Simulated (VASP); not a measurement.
Method: r2SCAN meta-GGA, VASP's PBE PAW potentials (set 64) (plane waves; VASP).

The input files of a VASP run:

INCAR:
```
LREAL  =  .FALSE.   ! projection in real space or not
ENCUT  =  480   ! plane-wave cut-off (eV)
LMAXMIX  =  4
LWAVE  =  .FALSE.
ISIF  =  2   ! forces and stress, cell fixed
LASPH  =  .TRUE.
LMIXTAU  =  .TRUE.
LCHARG  =  .FALSE.
ALGO  =  Normal   ! blocked Davidson
METAGGA  =  R2SCAN
EDIFF  =  1E-7   ! SCF stop (eV)
PREC  =  Accurate
ISMEAR  =  0
NELM  =  100   ! most electronic steps
SIGMA  =  0.05   ! width (eV)
SYSTEM  =  ZrS2
```

File KPOINTS:
```
kpoints
0
gamma
  6 6 4
```

POSCAR:
```
ZrS2
1
    1.8452620298    -3.1960876116     0.0000000000
    1.8452620298     3.1960876116     0.0000000000
    0.0000000000     0.0000000000     6.0416152014
Zr S
1 2
Direct
  0.0000000000   0.0000000000   0.0000000000
  0.3875258455   0.7208598455   0.2378530909
  0.6666670000   0.3333330000   0.7621469091
```

POTCAR, in this order: Zr_sv S (PBE.64 set). Program: vasp_std.

Output

File OSZICAR:
```
       N       E                     dE             d eps       ncg     rms          rms(c)
DAV:   1     0.144729460713E+03    0.14473E+03   -0.11881E+04  2432   0.133E+03
DAV:   2    -0.436249151500E+02   -0.18835E+03   -0.18603E+03  3200   0.310E+02
DAV:   3    -0.540684073978E+02   -0.10443E+02   -0.10423E+02  4496   0.688E+01
DAV:   4    -0.542646396859E+02   -0.19623E+00   -0.19612E+00  3344   0.936E+00
DAV:   5    -0.542720131955E+02   -0.73735E-02   -0.73729E-02  3992   0.127E+00    0.184E+01
DAV:   6    -0.464786888523E+02    0.77933E+01   -0.96052E+00  3440   0.228E+01    0.895E+00
DAV:   7    -0.431138840641E+02    0.33648E+01   -0.20422E+00  2960   0.108E+01    0.283E+00
DAV:   8    -0.435417748543E+02   -0.42789E+00   -0.23143E+00  3240   0.103E+01    0.314E+00
DAV:   9    -0.443264706243E+02   -0.78470E+00   -0.20561E-01  2504   0.437E+00    0.160E+00
DAV:  10    -0.440506694950E+02    0.27580E+00   -0.52798E-01  2680   0.636E+00    0.658E-01
DAV:  11    -0.440573517898E+02   -0.66823E-02   -0.18960E-02  3240   0.124E+00    0.324E-01
DAV:  12    -0.440517577747E+02    0.55940E-02   -0.61857E-03  3640   0.562E-01    0.311E-01
DAV:  13    -0.440616102888E+02   -0.98525E-02   -0.85130E-03  2520   0.918E-01    0.105E-01
DAV:  14    -0.440627487770E+02   -0.11385E-02   -0.18453E-03  2768   0.470E-01    0.658E-02
DAV:  15    -0.440624256435E+02    0.32313E-03   -0.94258E-04  2720   0.360E-01    0.314E-02
DAV:  16    -0.440630694805E+02   -0.64384E-03   -0.60461E-04  2792   0.237E-01    0.306E-02
DAV:  17    -0.440630622550E+02    0.72255E-05   -0.41781E-05  2896   0.602E-02    0.119E-02
DAV:  18    -0.440630755166E+02   -0.13262E-04   -0.21847E-05  3280   0.332E-02    0.449E-03
DAV:  19    -0.440630777939E+02   -0.22774E-05   -0.10633E-06  2728   0.111E-02    0.297E-03
DAV:  20    -0.440630796664E+02   -0.18725E-05   -0.70639E-07  2896   0.977E-03    0.180E-03
DAV:  21    -0.440630797322E+02   -0.65747E-07   -0.22378E-08  1864   0.163E-03
   1 F= -.44063080E+02 E0= -.44063080E+02  d E =-.912678E-15
```

**OUTCAR**
```
------------------------ aborting loop because EDIFF is reached ----------------------------------------
  FORCE on cell =-STRESS in cart. coord.  units (eV):
  Direction    XX          YY          ZZ          XY          YZ          ZX
  --------------------------------------------------------------------------------------
  Total        0.3500176      0.1945360      0.5290287     -0.6936785      0.3378985     -2.1273160
  in kB        7.8693838      4.3737171     11.8940581    -15.5958503      7.5969114    -47.8280648
  external PRESSURE =       8.0457197 kB  Pullay stress =       0.0000000 kB
  volume of cell :       71.26
      direct lattice vectors                 reciprocal lattice vectors
     1.845262030 -3.196087612  0.000000000     0.270964227 -0.156441268  0.000000000
     1.845262030  3.196087612  0.000000000     0.270964227  0.156441268  0.000000000
     0.000000000  0.000000000  6.041615201     0.000000000  0.000000000  0.165518651
 POSITION                                       TOTAL-FORCE (eV/Angst)
 -----------------------------------------------------------------------------------
      0.00000      0.00000      0.00000         0.366212     -0.197829     -0.310399
      2.04526      1.06536      1.43702        -0.944001      0.213547      0.310645
      1.84526     -1.06536      4.60460         0.577788     -0.015718     -0.000246
 -----------------------------------------------------------------------------------
    total drift:                               -0.000042      0.000001     -0.000027
  FREE ENERGIE OF THE ION-ELECTRON SYSTEM (eV)
  ---------------------------------------------------
  free  energy   TOTEN  =       -44.0630797322 eV

  energy  without entropy=      -44.0630797322  energy(sigma->0) =      -44.06307973
```
(Selected blocks of OUTCAR.)

The compound is ZrS2 in the 1T layered structure. This cell was strained or had an atom moved on purpose.
